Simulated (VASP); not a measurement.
Level of theory: PBE GGA, VASP's PBE PAW potentials (set 64) (plane waves; VASP).

VASP input:

**KPOINTS**
```
Automatic mesh
0
gamma
4 5 1
0 0 0
```

### INCAR
```
SYSTEM = HgS(110) slab
IDIPOL = 3
ISMEAR = 0   ! Gaussian
NELMIN = 4
ENCUT = 400   ! plane-wave cut-off (eV)
LORBIT = 11   ! lm-projected
DIPOL = 0.5 0.5 0.5
LCHARG = .False.
ALGO = Normal   ! blocked Davidson
LVHAR = .True.
PREC = Normal
LMAXMIX = 6   ! l cut-off of mixed one-centre charges
GGA = PE   ! PBE
LASPH = .True.   ! aspherical one-centre terms
LDIPOL = .True.
LREAL = .False.   ! projection in real space or not
NELM = 100   ! most electronic steps
LWAVE = .False.
SIGMA = 0.05   ! width (eV)
EDIFF = 1E-6
```

POSCAR:
```
HgS(110) slab
1.0
  6.0015189698   0.0000000000   0.0000000000
  0.0000000000   4.2437150996   0.0000000000
  0.0000000000   0.0000000000  32.3633695514
Hg S
8 8
Direct
  0.9472073651   0.0000000000   0.7161029326
  0.5202540203   0.5000000000   0.6690675945
  0.0063240413   0.0000000000   0.5992555950
  0.4999731280   0.5000000000   0.5326166032
  0.9999731280   0.0000000000   0.4673833968
  0.5063240413   0.5000000000   0.4007444050
  0.0202540203   0.0000000000   0.3309324055
  0.4472073651   0.5000000000   0.2838970674
  0.2662825420   0.0000000000   0.6641447962
  0.7505588974   0.5000000000   0.7357422930
  0.2538545183   0.0000000000   0.5328459097
  0.7555454875   0.5000000000   0.5993685536
  0.2555454875   0.0000000000   0.4006314464
  0.7538545183   0.5000000000   0.4671540903
  0.2505588974   0.0000000000   0.2642577070
  0.7662825420   0.5000000000   0.3358552038
```

POTCAR, in this order: Hg S (PBE.64 set). Program: vasp_std. Read from the step before: WAVECAR.

The resulting files:

### OSZICAR
```
       N       E                     dE             d eps       ncg     rms          rms(c)
DAV:   1    -0.358553136690E+02   -0.35855E+02   -0.26924E-05  1638   0.194E-02    0.110E-02
DAV:   2    -0.358553122058E+02    0.14632E-05   -0.34294E-06  1424   0.114E-02    0.657E-03
DAV:   3    -0.358553118241E+02    0.38178E-06   -0.10892E-06  1016   0.351E-03    0.446E-03
DAV:   4    -0.358553116933E+02    0.13078E-06   -0.28170E-07   930   0.224E-03
   1 F= -.35855312E+02 E0= -.35855309E+02  d E =-.624623E-05
```

### OUTCAR
```
------------------------ aborting loop because EDIFF is reached ----------------------------------------
  FORCE on cell =-STRESS in cart. coord.  units (eV):
  Direction    XX          YY          ZZ          XY          YZ          ZX
  --------------------------------------------------------------------------------------
  Total       -1.0954347     -1.0297943     -1.5283749      0.0000000      0.0000000      0.0000000
  in kB       -2.1292956     -2.0017044     -2.9708406      0.0000000      0.0000000      0.0000000
  external PRESSURE =      -2.3672802 kB  Pullay stress =       0.0000000 kB
  volume of cell :      824.25
      direct lattice vectors                 reciprocal lattice vectors
     6.001518970  0.000000000  0.000000000     0.166624484  0.000000000  0.000000000
     0.000000000  4.243715100  0.000000000     0.000000000  0.235642586  0.000000000
     0.000000000  0.000000000 32.363369551     0.000000000  0.000000000  0.030899131
 POSITION                                       TOTAL-FORCE (eV/Angst)
 -----------------------------------------------------------------------------------
      5.68468      0.00000     23.17550         0.028229      0.000000     -0.042056
      3.12231      2.12186     21.65328        -0.011214      0.000000     -0.047434
      0.03795      0.00000     19.39393        -0.036188      0.000000     -0.090639
      3.00060      2.12186     17.23727         0.098638      0.000000      0.092817
      6.00136      0.00000     15.12610         0.098638      0.000000     -0.092817
      3.03871      2.12186     12.96944        -0.036188      0.000000      0.090639
      0.12155      0.00000     10.71009        -0.011214      0.000000      0.047434
      2.68392      2.12186      9.18787         0.028229      0.000000      0.042056
      1.59810      0.00000     21.49396        -0.043523      0.000000      0.018298
      4.50449      2.12186     23.81110         0.047593      0.000000     -0.007728
      1.52351      0.00000     17.24469        -0.015520      0.000000      0.009299
      4.53442      2.12186     19.39759        -0.068016      0.000000      0.009942
      1.53366      0.00000     12.96578        -0.068016      0.000000     -0.009942
      4.52427      2.12186     15.11868        -0.015520      0.000000     -0.009299
      1.50373      0.00000      8.55227         0.047593      0.000000      0.007728
      4.59886      2.12186     10.86941        -0.043523      0.000000     -0.018298
 -----------------------------------------------------------------------------------
    total drift:                               -0.005406     -0.000000     -0.000001
  FREE ENERGIE OF THE ION-ELECTRON SYSTEM (eV)
  ---------------------------------------------------
  free  energy   TOTEN  =       -35.8553116933 eV

  energy  without entropy=      -35.8553054470  energy(sigma->0) =      -35.85530857

 total charge

# of ion       s       p       d       tot
------------------------------------------
    1        0.729   0.347   9.379  10.454
    2        0.669   0.362   9.400  10.431
    3        0.666   0.362   9.402  10.431
    4        0.666   0.360   9.403  10.429
    5        0.666   0.360   9.403  10.429
    6        0.666   0.362   9.402  10.431
    7        0.669   0.362   9.400  10.431
    8        0.729   0.347   9.379  10.454
    9        1.346   2.294   0.000   3.640
   10        1.357   2.269   0.000   3.626
   11        1.346   2.293   0.000   3.640
   12        1.347   2.286   0.000   3.633
   13        1.347   2.286   0.000   3.633
   14        1.346   2.293   0.000   3.640
   15        1.357   2.269   0.000   3.626
   16        1.346   2.294   0.000   3.640
--------------------------------------------------
tot         16.251  21.147  75.167 112.566
```
(Selected blocks of OUTCAR.)

This is a single-point run at fixed geometry, and its electronic loop converged. The geometry is not fully relaxed: forces of up to 0.14 eV/Å remain.

The cell is a thin slab with vacuum, built from HgS (zinc blende, metacinnabar; cinnabar is the stable form): (110) face.
